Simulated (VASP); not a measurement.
An input for the unnamed code (written as the equivalent of a VASP run, and not itself run):

Unnamed-code input:
```yaml
crystal:
  lattice:
    - [0.0000000, 2.9478156, 2.9478156]
    - [2.9478156, 0.0000000, 2.9478156]
    - [2.9478156, 2.9478156, 0.0000000]
  atoms:
    - { symbol: Sn, position: [0.0000000, 0.0000000, 0.0000000] }
    - { symbol: Sn, position: [0.2500000, 0.2500000, 0.2500000] }
kpoints:
  mp_grid: { grid: [8, 8, 8] }
hamiltonian:
  xc: r2scan
  pseudopotentials: { kind: paw }
scf:
  occupations: { method: gaussian, width: 0.05 }
  max_iter: 100
relax:
  max_steps: 40
  f_tol: 0.02
  cell: { p_target: 45 }
output: { forces: true, stress: true, eigenvalues: true }
```

Q: Write the VASP files for the same calculation (r2SCAN).

A: Several could match; the one computed here: 
### INCAR
```
ISIF = 3   # ions, shape and volume
ALGO = Normal   # blocked Davidson
LWAVE = .FALSE.
LREAL = .FALSE.   # projection in real space or not
NSW = 40   # most ionic steps
SYSTEM = Sn
ENCUT = 500   # plane-wave cut-off (eV)
ISMEAR = 0
EDIFFG = -0.02
LASPH = .TRUE.
LMAXMIX = 4
LCHARG = .FALSE.
IBRION = 2   # conjugate gradients
SIGMA = 0.05   # width (eV)
PREC = Accurate
METAGGA = R2SCAN
PSTRESS = 450
NELM = 100   # most electronic steps
LMIXTAU = .TRUE.
EDIFF = 1E-6
```

### POSCAR
```
Sn
1.0
  0.0000000000   2.9478156439   2.9478156439
  2.9478156439   0.0000000000   2.9478156439
  2.9478156439   2.9478156439   0.0000000000
Sn
2
Cart
  0.0000000000   0.0000000000   0.0000000000
  1.4739078219   1.4739078219   1.4739078219
```

### KPOINTS
```
Automatic mesh
0
Gamma
8 8 8
0 0 0
```

POTCAR, in this order: Sn_d (PBE.64 set). Program: vasp_std.

Limits of the translation: each code has its own PAW files, so the cut-off isn't converted (ENCUT is set for VASP's; basis.ecutwfc is left out, and the unnamed code then takes the one that its files recommend); the unnamed code stops its SCF on the density residual and VASP on the energy change (EDIFF).

The material is Sn in the diamond structure, grey tin, stable below 13 °C at ambient pressure. This run relaxes it under an external pressure of 45 GPa, where real tin takes denser structures, so the compressed diamond cell is hypothetical. Symmetry was kept, so distortions that lower it aren't found.
